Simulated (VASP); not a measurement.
Input for VASP

### INCAR
```
! general
SYSTEM =HgS
PREC   =Accurate
ENCUT  =480
LREAL  =.FALSE.
LASPH  =.TRUE.

! electronic loop
EDIFF  =1E-7
NELM   =100
ALGO   =Normal
LMAXMIX=6

! smearing
ISMEAR =1
SIGMA  =0.1

! functional
GGA    =PE

! ions
ISIF   =2

! output
LWAVE  =.FALSE.
LCHARG =.FALSE.
```

### POSCAR
```
HgS
5.9995540
  0.0000000000   0.4999999973   0.4999999973
  0.4999999973   0.0000000000   0.4999999973
  0.4999999973   0.4999999973   0.0000000000
Hg S
1 1
Direct
  1.0000000000   1.0000000000   1.0000000000
  0.2625009293   0.2374990707   0.2374990707
```

KPOINTS:
```
Automatic mesh
0
Gamma
10 10 10
0 0 0
```

POTCAR, in this order: Hg S (PBE.64 set). Program: vasp_std.

### Question
Translate this PBE calculation to Quantum ESPRESSO's pw.x.

### Answer
One equivalent input (not run):
```
&CONTROL
  calculation = 'scf'
  pseudo_dir = './pseudo'
  outdir = './out'
  tprnfor = .true.
  tstress = .true.
/
&SYSTEM
  ibrav = 0
  nat = 2
  ntyp = 2
  ecutwfc = 66
  occupations = 'smearing'
  smearing = 'methfessel-paxton'
  degauss = 0.00735
  input_dft = 'pbe'
/
&ELECTRONS
  conv_thr = 7.3e-09
  electron_maxstep = 100
/
ATOMIC_SPECIES
  Hg 200.592 Hg.upf
  S 32.060 S.upf
CELL_PARAMETERS angstrom
     0.0000000    2.9997770    2.9997770
     2.9997770    0.0000000    2.9997770
     2.9997770    2.9997770    0.0000000
ATOMIC_POSITIONS crystal
  Hg   1.0000000  1.0000000  1.0000000
  S    0.2625009  0.2374991  0.2374991
K_POINTS automatic
  10 10 10 0 0 0
```
The two are equivalent in intent, not identical: the potentials are each code's own (VASP's PAW set, PseudoDojo norm-conserving files in pw.x), so ENCUT and ecutwfc are chosen apart and not converted; conv_thr bounds pw.x's estimated SCF error, while EDIFF bounds the energy change between steps.

The compound is HgS in the zinc blende structure, metacinnabar; cinnabar is the stable form. This cell was strained or had an atom moved on purpose.
